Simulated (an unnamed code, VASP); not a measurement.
# Cross-check of Si between VASP and the unnamed code

Aim: how closely do two programs agree when they are given the same cell, functional and k mesh? The start cell is built, not measured: Ordered cell of the SiGe line on the Si structure.

Program: the unnamed code. Level of theory: plane waves, with VASP 6.6.1 beside it; single point at PBEsol and single point at LDA. Results are calculated unless marked as measured.

### Step 1. The structure

It takes space group Fd-3m (No. 227, cubic). Conventional cell: a = 5.431 Å, b = 5.431 Å, c = 5.431 Å, α = 90.00°, β = 90.00°, γ = 90.00°. Nearest to Si lie 4 Si at 2.35 Å. Ordered cell of the SiGe line on the Si structure.

### Step 2. VASP: single point, PBEsol

With cell and atoms fixed, the geometry can't cause a difference; cores, projectors, grids and the points listed under the comparison can.

Lines of VASP's logs that name or quote its potential files are left out.

Contents of INCAR:

```
SYSTEM = Si
PREC = Accurate
ENCUT = 400
EDIFF = 1E-05
NELM = 100
ISMEAR = 0
SIGMA = 0.05
LREAL = .FALSE.
ALGO = Normal
GGA = PS
NBANDS = 24
LORBIT = 11
LWAVE = .FALSE.
LCHARG = .FALSE.
KPAR = 8
NCORE = 2
```

Contents of POSCAR:

```
Si
1.0
    5.4309600000      0.0000000000      0.0000000000
    0.0000000000      5.4309600000      0.0000000000
    0.0000000000      0.0000000000      5.4309600000
Si
8
Direct
    0.5000000000      0.0000000000      0.5000000000
    0.2500000000      0.2500000000      0.2500000000
    0.5000000000      0.5000000000      0.0000000000
    0.2500000000      0.7500000000      0.7500000000
    0.0000000000      0.0000000000      0.0000000000
    0.7500000000      0.2500000000      0.7500000000
    0.0000000000      0.5000000000      0.5000000000
    0.7500000000      0.7500000000      0.2500000000
```

Contents of KPOINTS:

```
Automatic mesh
0
Gamma
4 4 4
0 0 0
```

PAW data sets: Si (PBE family, release 64).

Command:

```sh
$ mpirun -np 16 vasp_std
```

Numbers of over 12 decimals in the logs are rounded to 6 here.

Log:

```text
[banner, memory and clock lines left out]
running   16 mpi-ranks, on    1 nodes
 distrk:  each k-point on    2 cores,    8 groups
 distr:  one band on    2 cores,    1 groups

 POSCAR found type information on POSCAR Si
 POSCAR found :  1 types and       8 ions
|                                                                             |
|               ----> ADVICE to this user running VASP <----                  |
|                                                                             |
|     You enforced a specific xc type in the INCAR file but a different       |
|     [... a line on the potential file left out ...]
|     I HOPE YOU KNOW WHAT YOU ARE DOING!                                     |
|                                                                             |

 LDA part: xc-table for (Slater+PW92), standard interpolation
 POSCAR, INCAR and KPOINTS ok, starting setup
 FFT: planning ... GRIDC
 FFT: planning ... GRID_SOFT
 FFT: planning ... GRID
 WAVECAR not read
 entering main loop
       N       E                     dE             d eps       ncg     rms          rms(c)
DAV:   1     0.565759303099E+02    0.56576E+02   -0.10304E+04   480   0.874E+02
DAV:   2    -0.423561377992E+02   -0.98932E+02   -0.91034E+02   656   0.139E+02
DAV:   3    -0.467767957430E+02   -0.44207E+01   -0.43721E+01   640   0.285E+01
DAV:   4    -0.468479215747E+02   -0.71126E-01   -0.71072E-01   584   0.471E+00
DAV:   5    -0.468496744810E+02   -0.17529E-02   -0.17513E-02   640   0.637E-01    0.994E+00
DAV:   6    -0.462304746107E+02    0.61920E+00   -0.29481E-01   536   0.212E+00    0.598E+00
DAV:   7    -0.459489769198E+02    0.28150E+00   -0.57245E-01   536   0.303E+00    0.354E-01
DAV:   8    -0.459511320942E+02   -0.21552E-02   -0.32804E-02   552   0.837E-01    0.127E-01
DAV:   9    -0.459513371266E+02   -0.20503E-03   -0.92699E-04   616   0.152E-01    0.114E-01
DAV:  10    -0.459514360955E+02   -0.98969E-04   -0.24930E-04   536   0.705E-02    0.624E-02
DAV:  11    -0.459514375801E+02   -0.14846E-05   -0.54120E-06   376   0.121E-02
   1 F= -.45951438E+02 E0= -.45951438E+02  d E =-.687345E-13
```

From OUTCAR (step 2):

```text
ion  position               nearest neighbor table
   1  0.500  0.000  0.500-   2 2.35   4 2.35   6 2.35   8 2.35
   2  0.250  0.250  0.250-   1 2.35   3 2.35   5 2.35   7 2.35
   3  0.500  0.500  0.000-   2 2.35   4 2.35   6 2.35   8 2.35
   4  0.250  0.750  0.750-   1 2.35   3 2.35   5 2.35   7 2.35
   5  0.000  0.000  0.000-   2 2.35   4 2.35   6 2.35   8 2.35
   6  0.750  0.250  0.750-   1 2.35   3 2.35   5 2.35   7 2.35
   7  0.000  0.500  0.500-   2 2.35   4 2.35   6 2.35   8 2.35
   8  0.750  0.750  0.250-   1 2.35   3 2.35   5 2.35   7 2.35

  LATTYP: Found a simple cubic cell.
 ALAT       =     5.4309600000

 Subroutine GETGRP returns: Found 48 space group operations
 (whereof 24 operations were pure point group operations)

The static configuration has the point symmetry T_d .
 The point group associated with its full space group is O_h .

 Found     10 irreducible k-points:

   k-points           NKPTS =     10   k-points in BZ     NKDIM =     10   number of bands    NBANDS=     24

   dimension x,y,z NGX =    36 NGY =   36 NGZ =   36
   dimension x,y,z NGXF=    72 NGYF=   72 NGZF=   72

   ENCUT  =  400.0 eV  29.40 Ry    5.42 a.u.   8.86  8.86  8.86*2*pi/ulx,y,z

   NELECT =      32.0000    total number of electrons

 k-points in reciprocal lattice and weights: Automatic mesh
   0.00000000  0.00000000  0.00000000       0.016
   0.25000000  0.00000000  0.00000000       0.094
   0.50000000  0.00000000  0.00000000       0.047
   0.25000000  0.25000000  0.00000000       0.188
   0.50000000  0.25000000  0.00000000       0.188
   0.50000000  0.50000000  0.00000000       0.047
   0.25000000  0.25000000  0.25000000       0.125
   0.50000000  0.25000000  0.25000000       0.188
   0.50000000  0.50000000  0.25000000       0.094
   0.50000000  0.50000000  0.50000000       0.016

 average (electrostatic) potential at core
       1 -83.0343       2 -83.0343       3 -83.0343       4 -83.0343       5 -83.0343
       6 -83.0343       7 -83.0343       8 -83.0343

 E-fermi :   6.0463

 k-point     1 :       0.0000    0.0000    0.0000
  band No.  band energies     occupation
    ...
     12       2.9164      2.00000
     13       2.9164      2.00000
     14       5.7911      2.00000
     15       5.7911      2.00000
     16       5.7911      2.00000
     17       6.3793      0.00000
     18       6.3793      0.00000
     19       6.3793      0.00000
     20       6.3793      0.00000
     21       6.3793      0.00000
    ...

 k-point     2 :       0.2500    0.0000    0.0000
  band No.  band energies     occupation
    ...
     12       3.1629      2.00000
     13       3.1629      2.00000
     14       4.4541      2.00000
     15       4.9725      2.00000
     16       4.9725      2.00000
     17       6.2937      0.00000
     18       7.2077      0.00000
     19       7.6614      0.00000
     20       7.6614      0.00000
     21       7.6614      0.00000
    ...

 k-point     3 :       0.5000    0.0000    0.0000
  band No.  band energies     occupation
    ...
     12       2.2715      2.00000
     13       3.8824      2.00000
     14       3.8824      2.00000
     15       3.8824      2.00000
     16       3.8824      2.00000
     17       6.8239      0.00000
     18       6.8239      0.00000
     19       8.8147      0.00000
     20       8.8147      0.00000
     21       9.9631      0.00000
    ...

  Total        0.2639004      0.2639004      0.2639004     -0.0000000     -0.0000000      0.0000000
  in kB        2.6394951      2.6394951      2.6394951     -0.0000000     -0.0000000      0.0000000
  external PRESSURE =       2.6394951 kB  Pullay stress =       0.0000000 kB

  energy-cutoff  :      400.00
  volume of cell :      160.19
      direct lattice vectors                 reciprocal lattice vectors
     5.430960000  0.000000000  0.000000000     0.184129509  0.000000000  0.000000000
     0.000000000  5.430960000  0.000000000     0.000000000  0.184129509  0.000000000
     0.000000000  0.000000000  5.430960000     0.000000000  0.000000000  0.184129509

 POSITION                                       TOTAL-FORCE (eV/Angst)
 -----------------------------------------------------------------------------------
      2.71548      0.00000      2.71548         0.000000     -0.000000      0.000000
      1.35774      1.35774      1.35774        -0.000000      0.000000     -0.000000
      2.71548      2.71548      0.00000         0.000000     -0.000000      0.000000
      1.35774      4.07322      4.07322         0.000000      0.000000     -0.000000
      0.00000      0.00000      0.00000        -0.000000     -0.000000      0.000000
      4.07322      1.35774      4.07322        -0.000000      0.000000     -0.000000
      0.00000      2.71548      2.71548         0.000000      0.000000      0.000000
      4.07322      4.07322      1.35774        -0.000000      0.000000      0.000000
 -----------------------------------------------------------------------------------
    total drift:                               -0.000000      0.000000      0.000000

  FREE ENERGIE OF THE ION-ELECTRON SYSTEM (eV)
  ---------------------------------------------------
  free  energy   TOTEN  =       -45.9514375801 eV

  energy  without entropy=      -45.9514375801  energy(sigma->0) =      -45.95143758

 total charge
# of ion       s       p       d       tot
------------------------------------------
    1        0.752   0.939   0.000   1.691
    2        0.752   0.939   0.000   1.691
    3        0.752   0.939   0.000   1.691
    4        0.752   0.939   0.000   1.691
    5        0.752   0.939   0.000   1.691
    6        0.752   0.939   0.000   1.691
    7        0.752   0.939   0.000   1.691
    8        0.752   0.939   0.000   1.691
--------------------------------------------------
tot          6.014   7.515   0.000  13.529

[... 3 further parts left out ...]
```

The run ends at a pressure of 0.26 GPa.

### Step 3. The unnamed code: single point, PBEsol

The unnamed code runs on its default PAW (the set named soft_2) files.

The same cell, functional, mesh and smearing now go to the unnamed code, which takes its cutoff from its data sets.

Contents of input.yaml:

```yaml
crystal:
  lattice:
    - [5.43096, 0.0, 0.0]
    - [0.0, 5.43096, 0.0]
    - [0.0, 0.0, 5.43096]
  atoms:
    - { symbol: Si, position: [0.5, 0.0, 0.5] }
    - { symbol: Si, position: [0.25, 0.25, 0.25] }
    - { symbol: Si, position: [0.5, 0.5, 0.0] }
    - { symbol: Si, position: [0.25, 0.75, 0.75] }
    - { symbol: Si, position: [0.0, 0.0, 0.0] }
    - { symbol: Si, position: [0.75, 0.25, 0.75] }
    - { symbol: Si, position: [0.0, 0.5, 0.5] }
    - { symbol: Si, position: [0.75, 0.75, 0.25] }
hamiltonian:
  xc: pbesol
  pseudopotentials: { kind: paw }
kpoints:
  mp_grid: { grid: [4, 4, 4] }
scf:
  occupations: { method: gaussian, width: 0.05 }
  n_extra_bands: 6
output:
  forces: true
  stress: true
  eigenvalues: true
```

Command:

```sh
$ dft run input.yaml --threads 4 --pin off --max-ram 9216MiB --backend cpu --events-out ev --progress --plain --runs-dir out
```

Log:

```text
scf.n_extra_bands = 6 over 16 filled bands (N_el = 32.0): the run solves 22 bands
Engine: dft, x86_64-unknown-linux-gnu
Pseudopotentials: kind: paw
Pseudopotential: Si, paw, valence charge 4, recommended cutoff 420 eV (normal), Si.paw
Functional definition: PBEsol
  exchange = pbesol_x
  correlation = pbesol_c
Crystal: 8 atoms, lattice volume = 160.188 Å³
Basis set: ecut = 420 eV, 3119 PW (Γ), exchange–correlation on 80×80×80 points (8 copies of the dense FFT grid, shifted against one another)
Bands: 22, of which v1, the nominal top of the filled ones, is band 16 counted from 1 (15 counted from 0)
Symmetry: 192 space group operations
Space group: Fd-3m (ITA 227), of the structure as read, at distance tolerance 5.4e-5 Å
k-points: 10 of 64
Non-local potential: Si, projectors of the file, l = 0: 2, l = 1: 2, l = 2: 2
PAW form: soft (Blöchl's): semilocal exchange-correlation on the pseudo side does not see the compensation charge
PAW frozen core: Si, regenerated for the run's functional, and the local potential with it (the file was generated under x = pbe(κ = 0.804, μ = 0.219515), c = pbe(β = 0.066725))
PAW one-centre angular grid: Si, 110 points (default); XC on 64 Gauss nodes
Initial density: superposition of atomic densities (neutral atoms: chi_scale 0, normalization atom), corrected by the library's trained network
Initial wavefunctions: pseudopotential atomic-orbital guess
Functional: x = pbesol(κ = 0.804, μ = 0.123457), c = pbesol(β = 0.046)
SCF iter   1: F=—  HF=-4971.919367 eV  |F-HF|=—  |Δ(HF+E_count)|=         —  Δρ=2.72e-3  dr2=1.32e-2  ethr=1.77e-3  ⟨swp⟩=6.9  Hψ=1236  notcnv=0
preconditioner: auto → Resta (q_TF=auto, 2.086 Å⁻¹)  ε∞=5.8  [insulator: Δε(μ)=0.487 eV  Ē_g=7.547 eV  σ=0.050 eV  W_gap=1.00  n_scr=26 (ndim 8)  ℏωp=16.6 eV  f_vac=0.000  D(μ)=0.00/eV (n_scr^D=0)  ε∞_Penn≈5.8]
SCF iter   2: F=—  HF=-4971.918574 eV  |F-HF|=—  |Δ(HF+E_count)|=   7.94e-4  Δρ=1.50e-3  dr2=4.46e-3  ethr=4.11e-5  ⟨swp⟩=1.7  Hψ=359  notcnv=0
SCF iter   3: F=—  HF=-4971.917909 eV  |F-HF|=—  |Δ(HF+E_count)|=   6.64e-4  Δρ=1.60e-4  dr2=6.20e-5  ethr=1.39e-5  ⟨swp⟩=2.0  Hψ=364  notcnv=0
SCF iter   4: F=—  HF=-4971.917846 eV  |F-HF|=—  |Δ(HF+E_count)|=   6.34e-5  Δρ=5.08e-5  dr2=2.33e-6  ethr=1.94e-7  ⟨swp⟩=2.8  Hψ=387  notcnv=0
iter 5 did not close the SCF: its close was put off for the readings that it lacked (scf_convergence_deferred on its scf_iter line)
SCF iter   5: F=-4971.917848 eV  HF=-4971.917848 eV  |F-HF|=3.45e-8  |Δ(HF+E_count)|=   1.48e-6  Δρ=7.74e-6  dr2=5.88e-8  ethr=7.27e-9  ⟨swp⟩=2.5  Hψ=318  notcnv=0
SCF iter   6: F=-4971.917848 eV  HF=-4971.917848 eV  |F-HF|=3.67e-10  |Δ(HF+E_count)|=   4.30e-8  Δρ=5.95e-7  dr2=4.17e-10  ethr=1.84e-10  ⟨swp⟩=6.0  Hψ=992  notcnv=0
SCF 1 converged in 6 iterations: F = -4971.917848 eV  dr2 = 4.17e-10
  greatest PAW one-centre occupation: 0.637 electrons in one spin orbital (limit 2), on the Si atom at site 7 (counted from 0), in its partial waves of l = 0
SCF converged after 6 iterations
Free energy (F): -4971.917848 eV
Harris-Foulkes:  -4971.917848 eV  (|F-HF|=3.67e-10)
Internal energy: -4971.917848 eV  (E = F + TS)
E sigma→0 (E₀):  -4971.917848 eV
Fermi energy:    6.434548 eV
--- Per-component energies (eV) ---
  E_band       = 35.130551
  E_kinetic    = 322.401027
  E_local      = -218.555255  (includes V_loc(G=0)·N_el)
  E_nonlocal   = 208.485028
  E_hartree    = 58.599261
  E_xc         = -437.409601
  E_vxc        = -374.617214  (∫ρ·V_xc dr)
  E_paw        = -3991.607354  (= ΣΔE_a)
  E_vpaw       = -19.781475  (= ΣTr[D̂ρ^β])
  E_aug_tail   = 0.000047  (compensation charges beyond the density's cutoff)
  E_ewald      = -914.083487
  E_core_change = 0.252485  (= ΣΔE_core)
  E_smearing   = -0.000000  (= −TS)
  E_closure    = -0.000000  (closes the sum)
  Σ components = -4971.917848   (vs F -4971.917848, Δ=0.00e0)
--- Forces (eV/Å), atoms counted from 1 ---
  atom   1  Si    -0.00000000     0.00000000     0.00000000
  atom   2  Si     0.00000000     0.00000000    -0.00000000
  atom   3  Si    -0.00000000     0.00000000    -0.00000000
  atom   4  Si     0.00000000     0.00000000     0.00000000
  atom   5  Si    -0.00000000     0.00000000     0.00000000
  atom   6  Si    -0.00000000     0.00000000    -0.00000000
  atom   7  Si     0.00000000    -0.00000000    -0.00000000
  atom   8  Si    -0.00000000    -0.00000000     0.00000000
  max |Σ_I F_I| component: 4.19e-17 eV/Å
--- Stress (GPa, compression-positive) ---
        0.161277       0.000000      -0.000000
        0.000000       0.161277      -0.000000
        0.000000      -0.000000       0.161277
  P = ⅓ Tr σ = 0.1613 GPa (1.613 kbar)
--- Band table (eV; the first three rows and the last of 10) ---
  k-point 0: bands = [... 12 lower, 3.3105, 6.1827, 6.1827, 6.1827, 6.7762, 6.7762, 6.7762, 6.7762, ... 2 higher]
  k-point 1: bands = [... 12 lower, 3.5569, 4.8441, 5.3653, 5.3653, 6.6898, 7.6044, 8.0565, 8.0565, ... 2 higher]
  k-point 2: bands = [... 12 lower, 4.2760, 4.2760, 4.2760, 4.2760, 7.2192, 7.2192, 9.2097, 9.2097, ... 2 higher]
  k-point 9: bands = [... 12 lower, 4.9795, 4.9795, 4.9795, 4.9795, 7.6449, 7.6449, 7.6449, 7.6449, ... 2 higher]
```

The job ended after 0.45 s (4 threads of AMD EPYC 9R45, shared host; peak memory 0.5 GiB; 1.1 s of CPU time).

The run ends at a pressure of 0.16 GPa.

### Step 4. Differences

Known differences besides the PAW data sets themselves: the cutoff is 420 eV in the unnamed code and 400 eV in VASP; the unnamed code makes its cores anew for this functional, VASP keeps those of its PBE data sets; VASP leaves aspherical gradient terms in its spheres out (LASPH is not set), the unnamed code keeps them. Total energies have different zeros and are not compared.

Both answers:

```tsv
quantity	unnamed code	VASP	difference
pressure (GPa)	0.16	0.26	-0.10
gap on the k mesh (eV)	0.507	0.503	+0.005
```

The unnamed code's pressure holds a Pulay correction of 0.03 GPa; VASP's holds none.

[end of part 1 of 2]

[Lines on the potential files, build, host, timing and source positions are cut from VASP's logs without a mark.]

[Logs are printed without paths, hosts, clocks, repeated set-up lines and the standing remarks that a program may print on its own settings, such as how far it seeks lower states.]

[Hosts, paths, dates, database ids (printed as entryN), source tags and the programs' standing remarks are cut or masked in the printed files.]
